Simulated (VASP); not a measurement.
# ZrC(111), strained in VASP

Aim: model ZrC(111), strained by a slab and find how far its highest filled level lies below the vacuum.

Method: PBEsol; plane waves and PAW (Zr_sv, C), in VASP 6.6.1.

Most raw output is cut from this account.

### 1. The structure

The cell holds 7 atoms: 4 Zr and 3 C. Its edges and angles: a = 3.267 Å, b = 3.267 Å, c = 26.253 Å, α = 90.0°, β = 90.0°, γ = 120.0°. Vacuum lies along c.

Structure file:

```
Zr C
1.0
     3.26683    0.00000    0.00000
    -1.63342    2.82916    0.00000
     0.00000    0.00000   26.25322
Zr C
4 3
Direct
  0.66667 0.33333 0.34282
  0.33333 0.66667 0.44761
  0.00000 0.00000 0.55239
  0.66667 0.33333 0.65718
  0.00000 0.00000 0.39521
  0.66667 0.33333 0.50000
  0.33333 0.66667 0.60479
```

### 2. Surface relaxation

All atoms relax at the fixed cell.

The input, INCAR:

```
SYSTEM = Zr4C3
PREC = Normal
ENCUT = 400
EDIFF = 1E-05
NELM = 120
ISMEAR = -1
SIGMA = 0.1
LREAL = .FALSE.
ALGO = Fast
GGA = PS
NBANDS = 37
LASPH = .TRUE.
LORBIT = 11
LWAVE = .FALSE.
LCHARG = .FALSE.
KPAR = 2
IBRION = 2
NSW = 40
ISIF = 2
EDIFFG = -0.03
POTIM = 0.4
MAXMIX = 40
IDIPOL = 3
LDIPOL = .TRUE.
DIPOL = 0.5 0.5 0.5
```

The input, POSCAR:

```
Zr4C3
1.0
    3.2668333300      0.0000000000      0.0000000000
   -1.6334166600      2.8291606500      0.0000000000
    0.0000000000      0.0000000000     26.2532156102
Zr C
4 3
Direct
    0.6666666700      0.3333333300      0.3428151482
    0.3333333300      0.6666666700      0.4476050494
    0.0000000000      0.0000000000      0.5523949506
    0.6666666700      0.3333333300      0.6571848518
    0.0000000000      0.0000000000      0.3952100988
    0.6666666700      0.3333333300      0.5000000000
    0.3333333300      0.6666666700      0.6047899012
```

The input, KPOINTS:

```
Automatic mesh
0
Gamma
12 12 1
0 0 0
```

Potentials, in the order of the species: Zr_sv and C (PBE family, release 64).

Command:

```bash
> mpirun -np 2 vasp_std
```

Elapsed: 3.2 min, on 2 MPI ranks of Intel Xeon Platinum 8488C (Sapphire Rapids), shared host; peak memory 0.47 GiB.

The PAW data sets were made with PBE, which is usual practice but a small mismatch for other functionals. The run keeps the 12 symmetry operations of its start, so it cannot find a distortion of lower symmetry.

Step by step:

| step | energy less that of the first step (eV) | largest force (eV/Å) |
| --- | --- | --- |
| 1 | 0.0000 | 2.0100 |
| 2 | -0.4085 | 1.0648 |
| 3 | -0.5101 | 0.3607 |
| 4 | -0.5105 | 0.3677 |
| 5 | -0.5254 | 0.2528 |
| 6 | -0.5291 | 0.2944 |
| 7 | -0.5398 | 0.2429 |
| 8 | -0.5543 | 0.0581 |
| 9 | -0.5543 | 0.0515 |
| 10 | -0.5546 | 0.0084 |

The atoms that moved most (Å):

| atom | dx | dy | dz | length |
| --- | --- | --- | --- | --- |
| Zr1 | 0.000 | 0.000 | 0.205 | 0.205 |
| Zr4 | 0.000 | 0.000 | -0.205 | 0.205 |
| Zr3 | 0.000 | 0.000 | -0.070 | 0.070 |
| Zr2 | 0.000 | 0.000 | 0.070 | 0.070 |
| C7 | 0.000 | 0.000 | 0.041 | 0.041 |
| C5 | 0.000 | 0.000 | -0.041 | 0.041 |

Final coordinates:

```cif
data_structure
_symmetry_space_group_name_H-M 'P 1'
_symmetry_Int_Tables_number 1
_cell_length_a 3.2668
_cell_length_b 3.2668
_cell_length_c 26.2532
_cell_angle_alpha 90.000
_cell_angle_beta 90.000
_cell_angle_gamma 120.000
_cell_volume 242.64
loop_
_atom_site_label
_atom_site_type_symbol
_atom_site_fract_x
_atom_site_fract_y
_atom_site_fract_z
_atom_site_occupancy
Zr1 Zr 0.66667 0.33333 0.35064 1
Zr2 Zr 0.33333 0.66667 0.45027 1
Zr3 Zr 0.00000 0.00000 0.54973 1
Zr4 Zr 0.66667 0.33333 0.64936 1
C5 C 0.00000 0.00000 0.39364 1
C6 C 0.66667 0.33333 0.50000 1
C7 C 0.33333 0.66667 0.60636 1
```

Numbers from this step:

| Quantity | Value |
| --- | --- |
| electronic cycles | 110 |
| electrons | 60 |
| free energy (TOTEN) | -69.2098 eV |
| energy at zero smearing | -69.1292 eV |
| Fermi energy | 1.522 eV |
| metallic | yes |
| dipole moment | 0, 0, 2.00e-6 e·Å |

The run ended after 10 ionic steps, 0.555 eV below its first step, once the forces on the free atoms met EDIFFG = -0.03.

### 3. Vacuum level and density of states

A static run writes the electrostatic potential without exchange and correlation (LVHAR), which is flat in the vacuum and gives the level to count from. The dipole correction cancels the field that unlike faces would set up across the vacuum.

The input, INCAR:

```
SYSTEM = Zr4C3
PREC = Normal
ENCUT = 400
EDIFF = 1E-06
NELM = 120
ISMEAR = -1
SIGMA = 0.1
LREAL = .FALSE.
ALGO = Fast
GGA = PS
NBANDS = 48
LASPH = .TRUE.
LORBIT = 11
LWAVE = .FALSE.
LCHARG = .TRUE.
IDIPOL = 3
LDIPOL = .TRUE.
DIPOL = 0.5 0.5 0.5
LVHAR = .TRUE.
LVACPOTAV = .TRUE.
LELF = .TRUE.
NEDOS = 1500
```

The input, POSCAR:

```
Zr4C3
1.0
    3.2668333300      0.0000000000      0.0000000000
   -1.6334166600      2.8291606500      0.0000000000
    0.0000000000      0.0000000000     26.2532156102
Zr C
4 3
Direct
    0.6666666700      0.3333333300      0.3506395498
    0.3333333300      0.6666666700      0.4502744587
    0.0000000000      0.0000000000      0.5497255413
    0.6666666700      0.3333333300      0.6493604502
    0.0000000000      0.0000000000      0.3936362396
    0.6666666700      0.3333333300      0.5000000000
    0.3333333300      0.6666666700      0.6063637604
```

KPOINTS is that of step 2.

Command:

```bash
> mpirun -np 2 vasp_std
```

The job ended after 58 s (2 MPI ranks; peak memory 0.37 GiB).

This step gave:

| Quantity | Value |
| --- | --- |
| electronic cycles | 25 |
| free energy (TOTEN) | -69.2097 eV |
| energy at zero smearing | -69.1291 eV |
| Fermi energy | 1.519 eV |
| DOS at the Fermi level | 4.908 states/eV/cell |
| dipole moment | 0, 0, 0 e·Å |
| vacuum levels | 5.995, 5.995 eV |
| work functions of the upper and lower face | 4.475, 4.475 eV |

The density of states has structure finer than the step of the table below, so its rows give means over 1 eV, whole bins alone (the curve runs from -12.0 to 7.92 eV). Peaks (eV: height): total -2.8: 11.1, -0.2: 5.17, 2.7: 5.89, 4.2: 7.91; Zr s -10.1: 0.180, -4.2: 0.349, -3.4: 0.234, 6.5: 0.212; Zr p -9.8: 0.239, -4.2: 0.119, -2.7: 0.474, 0.2: 0.180; Zr d -2.9: 3.19, 2.7: 3.33, 4.2: 5.14, 5.8: 2.42; C s -9.9: 2.19.

Means over bins of 0.084 eV. The density of states by energy, zero at the Fermi level; means over each step; values in states/eV/cell:

| energy (eV) | total | Zr s | Zr p | Zr d | C s | C p |
| --- | --- | --- | --- | --- | --- | --- |
| -11 | 0.519 | 0.0546 | 0.0175 | 0.0129 | 0.196 | 8.9e-4 |
| -10 | 4.02 | 0.135 | 0.184 | 0.394 | 1.70 | 0.00584 |
| -9 | 1.44 | 0.0324 | 0.0904 | 0.113 | 0.632 | 0.00374 |
| -8 | 0.00185 | 5.9e-6 | 1.0e-4 | 8.6e-5 | 8.2e-4 | 0 |
| -7 | 0 | 0 | 0 | 0 | 0 | 0 |
| -6 | 0.0830 | 0.0102 | 5.7e-4 | 0.0153 | 1.5e-4 | 0.0148 |
| -5 | 1.67 | 0.165 | 0.0290 | 0.337 | 0.0104 | 0.327 |
| -4 | 3.36 | 0.241 | 0.0894 | 0.726 | 0.0274 | 0.721 |
| -3 | 9.18 | 0.135 | 0.347 | 2.60 | 0.0217 | 2.29 |
| -2 | 3.57 | 0.0176 | 0.125 | 1.13 | 0.0117 | 0.817 |
| -1 | 1.77 | 0.0179 | 0.0349 | 0.699 | 0.00557 | 0.224 |
| 0 | 4.77 | 0.0562 | 0.158 | 1.90 | 0.00988 | 0.161 |
| 1 | 2.84 | 0.00974 | 0.0495 | 1.42 | 0.00376 | 0.206 |
| 2 | 4.10 | 0.0207 | 0.0557 | 2.20 | 0.0120 | 0.295 |
| 3 | 4.67 | 0.0374 | 0.0453 | 2.81 | 0.0209 | 0.320 |
| 4 | 6.36 | 0.0512 | 0.0417 | 4.18 | 0.0374 | 0.454 |
| 5 | 6.25 | 0.0973 | 0.0342 | 3.94 | 0.0466 | 0.516 |
| 6 | 3.66 | 0.120 | 0.0424 | 1.97 | 0.0794 | 0.265 |
| 7 | 3.09 | 0.125 | 0.0670 | 1.50 | 0.155 | 0.281 |

Zero at the Fermi level. Planar average of the electrostatic potential against height:

| height (Å) | planar average of the electrostatic potential (eV) |
| --- | --- |
| 0.0 | 4.48 |
| 0.5 | 4.48 |
| 1.0 | 4.48 |
| 1.5 | 4.48 |
| 2.0 | 4.48 |
| 2.5 | 4.48 |
| 3.0 | 4.48 |
| 3.5 | 4.48 |
| 4.0 | 4.48 |
| 4.5 | 4.47 |
| 5.0 | 4.47 |
| 5.5 | 4.45 |
| 6.0 | 4.40 |
| 6.5 | 4.24 |
| 7.0 | 3.81 |
| 7.5 | 2.70 |
| 8.0 | 0.163 |
| 8.5 | -7.76 |
| 9.0 | -16.8 |
| 9.5 | -15.8 |
| 10.0 | -9.98 |
| 10.5 | -6.11 |
| 11.0 | -5.58 |
| 11.5 | -14.9 |
| 12.0 | -16.6 |
| 12.5 | -8.71 |
| 13.0 | -6.05 |
| 13.5 | -6.77 |
| 14.0 | -13.1 |
| 14.5 | -17.2 |
| 15.0 | -10.3 |
| 15.5 | -4.82 |
| 16.0 | -7.05 |
| 16.5 | -12.4 |
| 17.0 | -17.6 |
| 17.5 | -13.2 |
| 18.0 | -2.73 |
| 18.5 | 1.63 |
| 19.0 | 3.37 |
| 19.5 | 4.08 |
| 20.0 | 4.34 |
| 20.5 | 4.43 |
| 21.0 | 4.46 |
| 21.5 | 4.47 |
| 22.0 | 4.47 |
| 22.5 | 4.48 |
| 23.0 | 4.48 |
| 23.5 | 4.48 |
| 24.0 | 4.48 |
| 24.5 | 4.48 |
| 25.0 | 4.48 |
| 25.5 | 4.48 |
| 26.0 | 4.48 |

Density of states in the PAW spheres, an atom over height of the layer and energy from the Fermi level.

Ten even steps from '0' (0.00 states/eV) to '9' (0.97 states/eV), each cell a mean:
```
9020209
9020209
6020206
2010102
1011101
1012101
1133311
4478744
8999998
7885887
3431343
2211122
3321233
1121211
0011100
0000000
0000000
0000000
0000000
0000000
0000000
0000000
```
Columns: height of the layer (Å) from 9.2 to 17 (not evenly spaced); rows upwards: energy from the Fermi level (eV) from -7.9 to 0.5.

Electrostatic potential energy in the ca plane at fractional y = 0.333, with atoms of Zr and C within 0.2 Å of it. With pseudopotentials it is smooth inside the atoms' cores, unlike the true potential.

Ten even steps from '0' (-58 eV) to '9' (6 eV), each cell a mean:
```
99999999999999999985335899988888888889987434
99999999999999999861001589999853379999983000
99999999999999999850000489999835369999972000
99999999999999999862002689999863479999984100
99999999999999999986446899988888888889987545
99999999999999999998888999876789987678999888
99999999999999999999999998865789986578899999
99999999999999999998888999877899987778999888
```
Columns run along c (16.0 Å, from fractional 0.07 to 0.68 of the cell; values clipped at the 3rd and 97th percentile), rows up along a (3.3 Å). Atoms in or near the plane, at fractional coordinates: Zr at (0.35, 0.67), Zr at (0.65, 0.67), C at (0.50, 0.67).

Valence density in the ca plane at fractional y = 0.333, with atoms of Zr and C within 0.2 Å of it. It is the smooth field of the valence electrons, not physical close to the nuclei.

Ten steps, logarithmic in the rise over the least value, from '0' (0.0 e/Å³) to '9' (5.6 e/Å³), each cell a mean:
```
00000000000000001135776433333455544333345676
00000000000000001248998532223567754322346898
00000000000000001258998632223567764322247999
00000000000000001247997532233567654322346898
00000000000000001135665433333455544333345666
00000000000000001122344444445433344444444433
00000000000000001112334444455433345554444332
00000000000000001123344444444434344444444443
```
Columns run along c (16.0 Å, from fractional 0.07 to 0.68 of the cell), rows up along a (3.3 Å). Atoms in or near the plane, at fractional coordinates: Zr at (0.35, 0.67), Zr at (0.65, 0.67), C at (0.50, 0.67).

ELF in the ca plane at fractional y = 0.333, with atoms of Zr and C within 0.2 Å of it. It is the smooth field of the valence electrons, not physical close to the nuclei.

Values, 5 rows by 16 columns, each cell a mean:
```
0.00 0.00 0.00 0.01 0.13 0.20 0.18 0.64 0.34 0.25 0.34 0.72 0.44 0.21 0.29 0.64
0.00 0.00 0.00 0.03 0.14 0.14 0.28 0.78 0.48 0.25 0.58 0.39 0.64 0.28 0.36 0.79
0.00 0.00 0.00 0.02 0.14 0.19 0.18 0.64 0.34 0.25 0.36 0.70 0.45 0.22 0.31 0.64
0.00 0.00 0.00 0.01 0.23 0.40 0.28 0.21 0.53 0.32 0.24 0.32 0.23 0.26 0.57 0.25
0.00 0.00 0.00 0.02 0.14 0.45 0.29 0.21 0.54 0.32 0.23 0.29 0.24 0.27 0.58 0.23
```
Columns run along c (16.0 Å, from fractional 0.07 to 0.68 of the cell), rows up along a (3.3 Å). Atoms in or near the plane, at fractional coordinates: Zr at (0.35, 0.67), Zr at (0.65, 0.67), C at (0.50, 0.67).

The map of layer states is cut here 0.5 eV above the Fermi level, so it leaves out the states above that.

The vacuum level lies 4.48 eV above the Fermi level at the upper face; both faces agree, as the slab has next to no dipole.

The program found no field-free point at its default tolerance, and its printed vacuum level lies off the flat part of the planar average, by -0.01 eV at the upper face; the levels here are read from the flat part.

On this mesh the fine structure of the density of states is sampling noise, and high empty states may be cut by the number of bands.

### 4. The slab in a field, field -0.1

A field across the slab, with the atoms held, gives the electronic response: the dipole changes linearly with the field, and the energy has a linear term from the slab's own dipole and a quadratic one from its polarisability.

The input, INCAR:

```
SYSTEM = Zr4C3
PREC = Normal
ENCUT = 400
EDIFF = 1E-06
NELM = 120
ISMEAR = -1
SIGMA = 0.1
LREAL = .FALSE.
ALGO = Fast
GGA = PS
NBANDS = 37
LASPH = .TRUE.
LORBIT = 11
LWAVE = .FALSE.
LCHARG = .FALSE.
KPAR = 2
IDIPOL = 3
LDIPOL = .TRUE.
DIPOL = 0.5 0.5 0.5
EFIELD = -0.1
LVHAR = .TRUE.
```

POSCAR is that of step 3.

KPOINTS is that of step 3.

Command:

```bash
> mpirun -np 2 vasp_std
```

Run time: 55 s. Hardware: 2 MPI ranks; peak memory 0.45 GiB.

Numbers from this step:

* electronic cycles: 29
* free energy (TOTEN): -69.2130 eV
* energy at zero smearing: -69.1324 eV
* Fermi energy: 1.518 eV
* dipole moment: 0, 0, -0.06472 e·Å

Zero at the Fermi level. The planar average of the electrostatic potential by height:

| height (Å) | planar average of the electrostatic potential (eV) |
| --- | --- |
| 0.0 | 4.48 |
| 0.5 | 3.85 |
| 1.0 | 3.90 |
| 1.5 | 3.95 |
| 2.0 | 4.00 |
| 2.5 | 4.05 |
| 3.0 | 4.10 |
| 3.5 | 4.15 |
| 4.0 | 4.20 |
| 4.5 | 4.25 |
| 5.0 | 4.29 |
| 5.5 | 4.32 |
| 6.0 | 4.31 |
| 6.5 | 4.20 |
| 7.0 | 3.80 |
| 7.5 | 2.70 |
| 8.0 | 0.172 |
| 8.5 | -7.75 |
| 9.0 | -16.8 |
| 9.5 | -15.8 |
| 10.0 | -9.98 |
| 10.5 | -6.11 |
| 11.0 | -5.59 |
| 11.5 | -14.9 |
| 12.0 | -16.6 |
| 12.5 | -8.71 |
| 13.0 | -6.05 |
| 13.5 | -6.77 |
| 14.0 | -13.1 |
| 14.5 | -17.2 |
| 15.0 | -10.3 |
| 15.5 | -4.82 |
| 16.0 | -7.05 |
| 16.5 | -12.4 |
| 17.0 | -17.6 |
| 17.5 | -13.2 |
| 18.0 | -2.74 |
| 18.5 | 1.62 |
| 19.0 | 3.37 |
| 19.5 | 4.11 |
| 20.0 | 4.41 |
| 20.5 | 4.54 |
| 21.0 | 4.62 |
| 21.5 | 4.68 |
| 22.0 | 4.73 |
| 22.5 | 4.78 |
| 23.0 | 4.83 |
| 23.5 | 4.88 |
| 24.0 | 4.93 |
| 24.5 | 4.98 |
| 25.0 | 5.03 |
| 25.5 | 5.08 |
| 26.0 | 5.00 |

VASP counts the dipole in electrons times Å, so a positive number points the physical dipole along −c. A positive EFIELD is likewise a physical field along −c.

Energy at zero smearing: -69.13236 eV.

### 5. The slab in a field, field 0.1

INCAR: that of step 4 with these lines changed.

```diff
@@ -19,3 +19,3 @@
 DIPOL = 0.5 0.5 0.5
-EFIELD = -0.1
+EFIELD = 0.1
 LVHAR = .TRUE.
```

POSCAR is that of step 4.

KPOINTS is that of step 4.

Command:

```bash
> mpirun -np 2 vasp_std
```

Wall time 56 s (2 MPI ranks); peak memory 0.45 GiB; 1.8 min of CPU time.

Numbers from this step:

```yaml
dipole_moment: 0, 0, 0.06469 e·Å
```

The planar average of the electrostatic potential oscillates, so the rows of the table below give means over windows of 1 Å about each position, cut where the curve ends. Its maxima inside the range that stand out by 2 % of the span (Å: eV): 0.4: 5.12, 10.9: -4.49, 13.1: -5.93, 15.4: -4.49, 20.5: 4.32. Its minima: 9.2: -17.7, 11.8: -17.4, 14.5: -17.4, 17.0: -17.7.

Zero at the Fermi level. The planar average of the electrostatic potential by height; means over each step:

| height (Å) | planar average of the electrostatic potential (eV) |
| --- | --- |
| 0 | 4.93 |
| 1 | 5.06 |
| 2 | 4.96 |
| 3 | 4.86 |
| 4 | 4.76 |
| 5 | 4.65 |
| 6 | 4.47 |
| 7 | 3.72 |
| 8 | -0.765 |
| 9 | -15.0 |
| 10 | -10.1 |
| 11 | -7.72 |
| 12 | -14.8 |
| 13 | -6.57 |
| 14 | -12.6 |
| 15 | -10.4 |
| 16 | -7.92 |
| 17 | -15.9 |
| 18 | -3.99 |
| 19 | 3.19 |
| 20 | 4.25 |
| 21 | 4.30 |
| 22 | 4.22 |
| 23 | 4.12 |
| 24 | 4.02 |
| 25 | 3.92 |
| 26 | 3.91 |

Energy at zero smearing: -69.13237 eV.

### 6. Derived quantities

This step: slab, PBEsol; plane waves and PAW (VASP 6.6.1).

This step runs nothing: it gathers the runs above.

Numbers from this step:

```yaml
polarisability_per_area_of_the_slab_or_monolayer: 1.008 Å
```

VASP counts both for electrons: a positive EFIELD is a field along -c, and a positive dipole, in electrons times A, points along -c. Field, by row:

| EFIELD (eV/Å) | dipole along z (e Å) | energy change (eV) |
| --- | --- | --- |
| -0.1 | -0.06472 | -0.003261 |
| 0 | 0 | 0 |
| 0.1 | 0.06469 | -0.003263 |

The polarisability is the slope of the dipole against the field, as a volume for each unit of area.

### 7. Outcome

```json
{"work function of the clean slab": "4.48 eV", "polarisability per area of the slab or monolayer": "1.01 Å"}
```

In words: The work function is 4.48 eV at both faces. The atom that ends on top (Zr) moved inwards by 0.21 Å, counted from the mean of all atoms. The cell in the plane was kept as given and was not relaxed here.

[Lines on the potential files, build, host, timing and source positions are cut from VASP's logs without a mark.]

[Logs are printed without paths, hosts, clocks, repeated set-up lines and the standing remarks that a program may print on its own settings, such as how far it seeks lower states.]

[Hosts, paths, dates, database ids (printed as entryN), source tags and the programs' standing remarks are cut or masked in the printed files.]

[Runs that stopped without an error message from VASP are left out.]

[In band tables of VASP the shares of atoms and orbitals are scaled to a sum of 1 inside the atoms' spheres.]
